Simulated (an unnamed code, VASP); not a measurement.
## Cross-check of AlP between VASP and the unnamed code

Aim: how closely do two programs agree when they are given the same cell, functional and k mesh? The cell is generated by rule, not measured, and may not be a known phase. The cell is taken from a series of runs on this material, whose earlier steps may have relaxed, scaled, displaced or heated it; both programs get it as it stands.

Main program and level: unnamed code; plane waves, with VASP 6.6.1 beside it; LDA.

The structure was built from a prototype and need not be the compound's stable phase.

### 1. The starting structure

The structure is cubic, space group F-43m (No. 216). The conventional cell has a = 5.434 Å, b = 5.434 Å, c = 5.434 Å, α = 90.00°, β = 90.00°, γ = 90.00°. Nearest to Al lie 4 P at 2.35 Å. Nearest to P lie 4 Al at 2.35 Å. Farther neighbours are not listed.

### 2. The unnamed code: relaxation of cell and atoms, LDA

The unnamed code runs on its PAW soft_1 files.

The relaxed volume is the usual yardstick between codes: in a stiff, nearly cubic crystal its relative difference is about their pressure difference at one cell divided by the bulk modulus.

Input file input.yaml:

```yaml
crystal:
  lattice:
    - [5.4337515363, 0.0, 0.0]
    - [0.0, 5.4337515363, 0.0]
    - [0.0, 0.0, 5.4337515363]
  atoms:
    - { symbol: Al, position: [0.0, 0.0, 0.0] }
    - { symbol: Al, position: [0.5, 0.5, 0.0] }
    - { symbol: Al, position: [0.5, 0.0, 0.5] }
    - { symbol: Al, position: [0.0, 0.5, 0.5] }
    - { symbol: P, position: [0.25, 0.25, 0.25] }
    - { symbol: P, position: [0.75, 0.75, 0.25] }
    - { symbol: P, position: [0.75, 0.25, 0.75] }
    - { symbol: P, position: [0.25, 0.75, 0.75] }
kpoints:
  mp_grid: { grid: [6, 6, 6] }
hamiltonian:
  xc: lda
  pseudopotentials: { kind: paw, paw: { folder: soft_1 }, xc_functional: pbe }
scf:
  occupations: { method: fixed }
output:
  forces: true
  stress: true
  eigenvalues: true
relax:
  adjacent_minimum: "off"
  f_tol: 0.001
  max_steps: 60
  cell: { stress_tol: 0.01 }
```

The run is started by

```bash
$ dft run input.yaml --threads 4 --pin off --max-ram 16384MiB --backend cpu --events-out ev --progress --plain --runs-dir out
```

Numbers of over 12 decimals in the logs are rounded to 6 here.

Log:

```text
Engine: dft, aarch64-unknown-linux-gnu
Pseudopotentials: kind: paw
Pseudopotential: Al, paw, valence charge 3, recommended cutoff 420 eV (normal), soft_1/Al.paw
Pseudopotential: P, paw, valence charge 5, recommended cutoff 420 eV (normal), soft_1/P.paw
Functional definition: SPW92
  exchange = slater_x
  correlation = pw_c
Crystal: 8 atoms, lattice volume = 160.435 Å³
Basis set: ecut = 420 eV, 3119 PW (Γ)
Bands: 24, of which v1, the nominal top of the filled ones, is band 16 counted from 1 (15 counted from 0)
Symmetry: 96 space group operations
Space group: F-43m (ITA 216), of the structure as read, at distance tolerance 5.4e-5 Å
k-points: 20 of 216 (time reversal used)
Non-local potential: Al, projectors of the file, l = 0: 2, l = 1: 2, l = 2: 1
Non-local potential: P, projectors of the file, l = 0: 2, l = 1: 2, l = 2: 1
PAW form: soft (Blöchl's): semilocal exchange-correlation on the pseudo side does not see the compensation charge
PAW frozen core: Al, regenerated for the run's functional, and the local potential with it (the file was generated under x = pbe(κ = 0.804, μ = 0.219515), c = pbe(β = 0.066725))
PAW frozen core: P, regenerated for the run's functional, and the local potential with it (the file was generated under x = pbe(κ = 0.804, μ = 0.219515), c = pbe(β = 0.066725))
PAW one-centre angular grid: Al, 110 points (default); XC on 64 Gauss nodes
PAW one-centre angular grid: P, 110 points (default); XC on 64 Gauss nodes
Initial density: superposition of atomic densities (chi_scale 0.1, normalization cell, long waves kept (reshape's long-wave potential 0.00 eV rms))
Initial wavefunctions: pseudopotential atomic-orbital guess
Functional: x = slater, c = lda
SCF iter   1: F=—  HF=-4961.701988 eV  |F-HF|=—  |Δ(HF+E_count)|=         —  Δρ=4.52e-2  dr2=4.27e0  ethr=3.10e-3  ⟨swp⟩=6.5  Hψ=2495  notcnv=0  defer=83
preconditioner: auto → Resta (q_TF=auto, 2.085 Å⁻¹)  ε∞=4.5  [insulator: Δε(μ)=2.132 eV  Ē_g=8.832 eV  n_scr=26 (ndim 8)  ℏωp=16.6 eV  f_vac=0.000  ε∞_Penn≈4.5]
SCF iter   2: F=—  HF=-4960.479998 eV  |F-HF|=—  |Δ(HF+E_count)|=    1.22e0  Δρ=2.34e-2  dr2=9.75e-1  ethr=3.10e-3  ⟨swp⟩=2.5  Hψ=987  notcnv=0  defer=98
SCF iter   3: F=—  HF=-4960.166568 eV  |F-HF|=—  |Δ(HF+E_count)|=   3.13e-1  Δρ=3.52e-3  dr2=2.24e-2  ethr=3.05e-3  ⟨swp⟩=2.8  Hψ=770  notcnv=0  defer=101
SCF iter   4: F=—  HF=-4960.164688 eV  |F-HF|=—  |Δ(HF+E_count)|=   1.88e-3  Δρ=6.85e-4  dr2=7.22e-4  ethr=6.99e-5  ⟨swp⟩=3.1  Hψ=726  notcnv=0  defer=103
SCF iter   5: F=—  HF=-4960.164995 eV  |F-HF|=—  |Δ(HF+E_count)|=   3.08e-4  Δρ=6.85e-5  dr2=8.70e-6  ethr=2.26e-6  ⟨swp⟩=2.2  Hψ=642  notcnv=0  defer=103
SCF iter   6: F=—  HF=-4960.165003 eV  |F-HF|=—  |Δ(HF+E_count)|=   7.44e-6  Δρ=1.18e-5  dr2=2.09e-7  ethr=2.72e-8  ⟨swp⟩=2.5  Hψ=829  notcnv=0  defer=103
SCF iter   7: F=-4960.165003 eV  HF=-4960.165003 eV  |F-HF|=1.02e-9  |Δ(HF+E_count)|=   8.11e-9  Δρ=1.82e-6  dr2=8.56e-9  ethr=3.13e-10  ⟨swp⟩=15.2  Hψ=3349  notcnv=0
SCF 1 converged in 7 iterations: F = -4960.165003 eV  dr2 = 8.56e-9
  greatest PAW one-centre occupation: 0.770 electrons in one spin orbital (limit 2), on the P atom at site 7 (counted from 0), in its partial waves of l = 0
relax step   1: F+E_penalty+E_count = -4960.16500264 eV  Δ(F+E_penalty+E_count) = +0.000e0 eV  max|allowed force component| = 5.291e-17 eV/Å  Δτ_max = 0.0000 Å  P = +0.004 GPa  Ω = 160.435 Å³  (7 SCF iters, dr2 threshold 1.00e-7 eV, accepted)
Initial density: handed on by an earlier stage of this run
Initial wavefunctions: pseudopotential atomic-orbital guess (no wavefunctions were taken with the density)
iter 1 solved again at ethr=1.63e-7 eV; its pass at ethr=3.10e-3 eV (dr2=5.21e-5 eV) is discarded
SCF iter   1: F=—  HF=-4960.165002 eV  |F-HF|=—  |Δ(HF+E_count)|=         —  Δρ=1.88e-6  dr2=9.93e-9  ethr=1.63e-7  ⟨swp⟩=3.9  Hψ=3965  notcnv=0  defer=104
eigensolver tolerance schedule: the retry pair's looser diagonalisation over-reported the residual by 5240.47 of it (diagonalisation noise at 0.38 of the residual, at the tolerance the schedule requests for it); recorded, not acted on — ethr = c·dr2/N_el stays at c = 1.0e-1
preconditioner: auto → Resta (q_TF=auto, 2.085 Å⁻¹)  ε∞=4.8  [insulator: Δε(μ)=1.419 eV  Ē_g=8.498 eV  n_scr=26 (ndim 8)  ℏωp=16.6 eV  f_vac=0.000  ε∞_Penn≈4.8]
SCF iter   2: F=—  HF=-4960.165003 eV  |F-HF|=—  |Δ(HF+E_count)|=   1.05e-6  Δρ=1.21e-6  dr2=3.55e-9  ethr=3.10e-11  ⟨swp⟩=4.0  Hψ=1096  notcnv=0  defer=102
SCF iter   3: F=—  HF=-4960.165003 eV  |F-HF|=—  |Δ(HF+E_count)|=  9.17e-10  Δρ=4.21e-7  dr2=5.68e-10  ethr=1.11e-11  ⟨swp⟩=1.1  Hψ=421  notcnv=0  defer=102
SCF iter   4: F=—  HF=-4960.165003 eV  |F-HF|=—  |Δ(HF+E_count)|=  1.82e-11  Δρ=1.58e-7  dr2=4.94e-11  ethr=1.78e-12  ⟨swp⟩=2.4  Hψ=670  notcnv=0  defer=102
SCF iter   5: F=—  HF=-4960.165003 eV  |F-HF|=—  |Δ(HF+E_count)|=  1.64e-11  Δρ=3.86e-8  dr2=3.57e-12  ethr=1.00e-12  ⟨swp⟩=1.0  Hψ=419  notcnv=0  defer=102
SCF iter   6: F=-4960.165003 eV  HF=-4960.165003 eV  |F-HF|=9.09e-13  |Δ(HF+E_count)|=    0.00e0  Δρ=6.75e-9  dr2=8.46e-14  ethr=1.00e-12  ⟨swp⟩=16.3  Hψ=3632  notcnv=0
SCF 2 converged in 6 iterations: F = -4960.165003 eV  dr2 = 8.46e-14
relax step   2: F+E_penalty+E_count = -4960.16500264 eV  Δ(F+E_penalty+E_count) = -5.066e-10 eV  max|allowed force component| = 8.254e-17 eV/Å  Δτ_max = 0.0000 Å  P = +0.004 GPa  Ω = 160.435 Å³  stress off target by 3.74e-3 GPa  SCF on the basis re-selected at this cell (its energy is not comparable with the rows above)  (6 SCF iters)
basis re-selected at this cell: Δ(F+E_penalty+E_count) = -5.066e-10 eV, ΔP = +0.000 GPa vs the last step (what re-selecting the basis moved, of the pressure what is left beyond the Pulay correction that the steps carried, after the strain that the cell walked since its last selection, with what the two solves' SCF thresholds leave and, on support functions, any second-order correction that the steps lacked; it is no  [...]
SCF converged after 6 iterations
Free energy (F): -4960.165003 eV
Harris-Foulkes:  -4960.165003 eV  (|F-HF|=9.09e-13)
Internal energy: -4960.165003 eV  (E = F + TS)
E sigma→0 (E₀):  -4960.165003 eV
Fermi energy:    4.992681 eV
--- Per-component energies (eV) ---
  E_band       = 15.943010
  E_kinetic    = 370.284722
  E_local      = -315.621131  (includes V_loc(G=0)·N_el)
  E_nonlocal   = 178.548950
  E_hartree    = 98.452783
  E_xc         = -440.169058
  E_vxc        = -365.254773  (∫ρ·V_xc dr)
  E_paw        = -3898.640057  (= ΣΔE_a)
  E_vpaw       = -48.920310  (= ΣTr[D̂ρ^β])
  E_aug_tail   = -0.000014  (compensation charges beyond the density's cutoff)
  E_ewald      = -953.713470
  E_core_change = 0.692273  (= ΣΔE_core)
  E_smearing   = -0.000000  (= −TS)
  E_closure    = -0.000000  (closes the sum)
  Σ components = -4960.165003   (vs F -4960.165003, Δ=0.00e0)
--- Forces (eV/Å), atoms counted from 1 ---
  atom   1  Al    -0.00000000     0.00000000     0.00000000
  atom   2  Al    -0.00000000    -0.00000000     0.00000000
  atom   3  Al    -0.00000000    -0.00000000     0.00000000
  atom   4  Al    -0.00000000    -0.00000000    -0.00000000
  atom   5  P      0.00000000    -0.00000000    -0.00000000
  atom   6  P      0.00000000    -0.00000000     0.00000000
  atom   7  P      0.00000000    -0.00000000     0.00000000
  atom   8  P      0.00000000    -0.00000000     0.00000000
  max |Σ_I F_I| component: 8.67e-17 eV/Å
--- Stress (GPa, compression-positive) ---
        0.003745       0.000000       0.000000
       -0.000000       0.003745      -0.000000
       -0.000000      -0.000000       0.003745
  P = ⅓ Tr σ = 0.0037 GPa (0.037 kbar)
--- Band table (eV; the first three rows and the last of 20) ---
  k-point 0: bands = [... 12 lower, 2.8491, 4.9927, 4.9927, 4.9927, 6.4120, 6.4120, 6.4120, 7.3214, ... 4 higher]
  k-point 1: bands = [... 12 lower, 2.9458, 4.4026, 4.7542, 4.7542, 6.5906, 6.9486, 6.9486, 7.4961, ... 4 higher]
  k-point 2: bands = [... 12 lower, 3.2293, 3.2677, 4.2285, 4.2285, 7.0729, 8.0492, 8.1931, 8.1931, ... 4 higher]
  k-point 19: bands = [... 12 lower, 4.2187, 4.2187, 4.2187, 4.2187, 7.7089, 7.7089, 7.7089, 7.7089, ... 4 higher]
--- Relaxed structure (1 steps of the walk, 1 accepted, 1 SCFs on fresh bases) ---
  F+E_penalty+E_count = -4960.16500264 eV   max|allowed force component| = 8.254e-17 eV/Å   (the final SCF, on the basis selected at the relaxed cell)
  cell:  # Å, volume = 160.4351 Å³
    - [5.4337515363, 0.0, 0.0]
    - [0.0, 5.4337515363, 0.0]
    - [0.0, 0.0, 5.4337515363]
  atoms:
    - { symbol: Al, position: [0.0, 0.0, 0.0] }
    - { symbol: Al, position: [0.500000, 0.500000, 0.0] }
    - { symbol: Al, position: [0.500000, 0.0, 0.500000] }
    - { symbol: Al, position: [0.0, 0.500000, 0.500000] }
    - { symbol: P, position: [0.250000, 0.250000, 0.250000] }
    - { symbol: P, position: [0.750000, 0.750000, 0.250000] }
    - { symbol: P, position: [0.750000, 0.250000, 0.750000] }
    - { symbol: P, position: [0.250000, 0.750000, 0.750000] }
```

Run time: 5.2 s. Hardware: 4 threads of Arm Neoverse V1, shared host; peak memory 0.4 GiB.

In the SCF lines HF is the Harris–Foulkes energy and dr2 the Hartree energy of the density residual, in eV; the loop may stop once dr2 is under the threshold and the program's other checks hold. Hψ counts applications of the Hamiltonian.

(Part 1 of 2 ends here.)

[Lines on the potential files, build, host, timing and source positions are cut from VASP's logs without a mark.]

[Logs are printed without paths, hosts, clocks, repeated set-up lines and the standing remarks that a program may print on its own settings, such as how far it seeks lower states.]

[Hosts, paths, dates, database ids (printed as entryN), source tags and the programs' standing remarks are cut or masked in the printed files.]

[VASP runs that did not converge can be left out without a line of their own.]
